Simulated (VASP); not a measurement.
Method: PBEsol GGA, VASP's PBE PAW potentials (set 64) (plane waves; VASP).

VASP ran on this input.

INCAR:
```
# general
SYSTEM  = Sn
PREC    = Accurate
ENCUT   = 480   # plane-wave cut-off (eV)
LREAL   = F   # projection in real space or not
LASPH   = T

# electronic loop
EDIFF   = 1E-7   # SCF stop (eV)
NELM    = 100
ALGO    = Normal
LMAXMIX = 4

# smearing
ISMEAR  = 1   # Methfessel-Paxton
SIGMA   = 0.1   # width (eV)

# functional
GGA     = PS   # PBEsol

# ions
IBRION  = 2   # conjugate gradients
NSW     = 30   # most ionic steps
ISIF    = 2
EDIFFG  = -0.01

# output
LWAVE   = F
LCHARG  = F
```

KPOINTS:
```
Automatic mesh
0
Gamma
10 10 10
0 0 0
```

File POSCAR:
```
Sn
1
   -0.0081723921     3.2689568387     3.2689568387
    3.2607844466     0.0000000000     3.2607844466
    3.2689568387     3.2689568387    -0.0081723921
Sn
2
Direct
  0.0000000000   0.0000000000   0.0000000000
  0.2500000000   0.2500000000   0.2500000000
```

POTCAR, in this order: Sn_d (PBE.64 set). Program: vasp_std.

The resulting files:

File OSZICAR:
```
       N       E                     dE             d eps       ncg     rms          rms(c)
DAV:   1     0.201294121545E+03    0.20129E+03   -0.14478E+04  6166   0.210E+03
DAV:   2     0.107165876623E+02   -0.19058E+03   -0.18837E+03  6170   0.428E+02
DAV:   3    -0.793145394667E+01   -0.18648E+02   -0.18512E+02  6834   0.143E+02
DAV:   4    -0.853733955053E+01   -0.60589E+00   -0.60491E+00  6880   0.283E+01
DAV:   5    -0.856166868223E+01   -0.24329E-01   -0.24328E-01  8380   0.527E+00    0.319E+00
DAV:   6    -0.849428713088E+01    0.67382E-01   -0.45094E-02  7778   0.314E+00    0.181E+00
DAV:   7    -0.846120688772E+01    0.33080E-01   -0.59800E-02  6670   0.291E+00    0.169E-01
DAV:   8    -0.846210933438E+01   -0.90245E-03   -0.67182E-03  6510   0.111E+00    0.645E-02
DAV:   9    -0.846239557467E+01   -0.28624E-03   -0.38303E-04  7682   0.139E-01    0.162E-02
DAV:  10    -0.846240028294E+01   -0.47083E-05   -0.23514E-05  7690   0.562E-02    0.568E-03
DAV:  11    -0.846240213271E+01   -0.18498E-05   -0.33529E-06  6384   0.131E-02    0.144E-03
DAV:  12    -0.846240223649E+01   -0.10378E-06   -0.12357E-07  5574   0.349E-03    0.642E-04
DAV:  13    -0.846240218680E+01    0.49690E-07   -0.25109E-08  3934   0.146E-03
   1 F= -.84624022E+01 E0= -.84622367E+01  d E =-.846240E+01
       N       E                     dE             d eps       ncg     rms          rms(c)
DAV:   1    -0.846240545246E+01   -0.32160E-05   -0.44900E-02  6560   0.150E+00    0.370E-02
DAV:   2    -0.846253295723E+01   -0.12750E-03   -0.12841E-03  9024   0.366E-01    0.113E-02
DAV:   3    -0.846253387671E+01   -0.91948E-06   -0.11150E-05  7360   0.334E-02    0.978E-03
DAV:   4    -0.846253385261E+01    0.24108E-07   -0.88588E-07  7792   0.125E-02
   2 F= -.84625339E+01 E0= -.84623759E+01  d E =-.131666E-03
       N       E                     dE             d eps       ncg     rms          rms(c)
DAV:   1    -0.846252002607E+01    0.13851E-04   -0.12776E-02  6560   0.798E-01    0.194E-02
DAV:   2    -0.846255618739E+01   -0.36161E-04   -0.36452E-04  9026   0.195E-01    0.614E-03
DAV:   3    -0.846255645573E+01   -0.26834E-06   -0.31719E-06  7350   0.178E-02    0.529E-03
DAV:   4    -0.846255645217E+01    0.35511E-08   -0.15303E-07  3714   0.656E-03
   3 F= -.84625565E+01 E0= -.84624047E+01  d E =-.154265E-03
```

**OUTCAR**
```
------------------------ aborting loop because EDIFF is reached ----------------------------------------
  FORCE on cell =-STRESS in cart. coord.  units (eV):
  Direction    XX          YY          ZZ          XY          YZ          ZX
  --------------------------------------------------------------------------------------
  Total       -0.0025110     -0.0010767     -0.0025110      0.0000000      0.0000000      0.0426120
  in kB       -0.0575852     -0.0246914     -0.0575852      0.0000000      0.0000000      0.9772096
  external PRESSURE =      -0.0466206 kB  Pullay stress =       0.0000000 kB
  volume of cell :       69.86
      direct lattice vectors                 reciprocal lattice vectors
    -0.008172392  3.268956839  3.268956839    -0.152572561  0.152953993  0.152572561
     3.260784447  0.000000000  3.260784447     0.153337336 -0.152953993  0.153337336
     3.268956839  3.268956839 -0.008172392     0.152572561  0.152953993 -0.152572561
 POSITION                                       TOTAL-FORCE (eV/Angst)
 -----------------------------------------------------------------------------------
      3.26078      6.53464      3.26078         0.000000     -0.001696      0.000000
      1.63039      1.63775      1.63039        -0.000000      0.001696     -0.000000
 -----------------------------------------------------------------------------------
    total drift:                               -0.000000      0.000000     -0.000000
  FREE ENERGIE OF THE ION-ELECTRON SYSTEM (eV)
  ---------------------------------------------------
  free  energy   TOTEN  =        -8.4625564522 eV

  energy  without entropy=       -8.4621010819  energy(sigma->0) =       -8.46240466

 reached required accuracy - stopping structural energy minimisation
```
(Selected blocks of OUTCAR.)

**CONTCAR**
```
Sn
   1.00000000000000
    -0.0081723921000000    3.2689568386999999    3.2689568386999999
     3.2607844466000002    0.0000000000000000    3.2607844466000002
     3.2689568386999999    3.2689568386999999   -0.0081723921000000
  Sn
     2
Direct
     0.9994989714215675    0.0005010285784325    0.9994989714215675
     0.2505010285784325    0.2494989714215675    0.2505010285784325
```

### OUTCAR
```
 val. band max:        5.1930482897   @ k =   0.0000   0.4000   0.0000

 cond. band min:       5.2363138079   @ k =   0.4000   0.0000   0.0000


 Fermi energy:         5.1956894018

 k-point     1 :       0.0000    0.0000    0.0000
  band No.  band energies     occupation
      1     -16.3028      2.00000
      2     -16.3005      2.00000
      3     -16.2980      2.00000
      4     -16.2430      2.00000
      5     -16.2430      2.00000
      6     -15.9517      2.00000
      7     -15.9492      2.00000
      8     -15.9468      2.00000
      9     -15.9423      2.00000
     10     -15.9423      2.00000
     11      -5.2274      2.00000
     12       4.4096      2.00000
     13       5.3200     -0.07082
     14       5.3425     -0.05809
     15       5.3656     -0.03719
     16       7.3907      0.00000
     17       7.4038      0.00000
     18       7.4158      0.00000

 k-point     2 :       0.1000    0.0000   -0.0000
  band No.  band energies     occupation
      1     -16.3097      2.00000
      2     -16.3071      2.00000
      3     -16.2965      2.00000
      4     -16.2333      2.00000
      5     -16.2331      2.00000
      6     -15.9665      2.00000
      7     -15.9649      2.00000
      8     -15.9536      2.00000
      9     -15.9274      2.00000
     10     -15.9259      2.00000
     11      -5.1330      2.00000
     12       3.3682      2.00000
     13       5.1477      1.71755
     14       5.1760      1.32694
     15       5.7450     -0.00000
     16       7.6423      0.00000
     17       7.6589      0.00000
     18       7.7897      0.00000

 k-point     3 :       0.2000    0.0000   -0.0000
  band No.  band energies     occupation
      1     -16.3215      2.00000
      2     -16.3193      2.00000
      3     -16.2909      2.00000
      4     -16.2146      2.00000
      5     -16.2146      2.00000
      6     -15.9844      2.00000
      7     -15.9837      2.00000
      8     -15.9608      2.00000
      9     -15.9130      2.00000
...
```

Unless said otherwise, spin-orbit coupling is left out, though it shifts the bands of the heavy elements here.

The compound is Sn in the diamond structure, grey tin, stable below 13 °C. This cell was strained or had an atom moved on purpose. Symmetry was kept, so distortions that lower it aren't found.
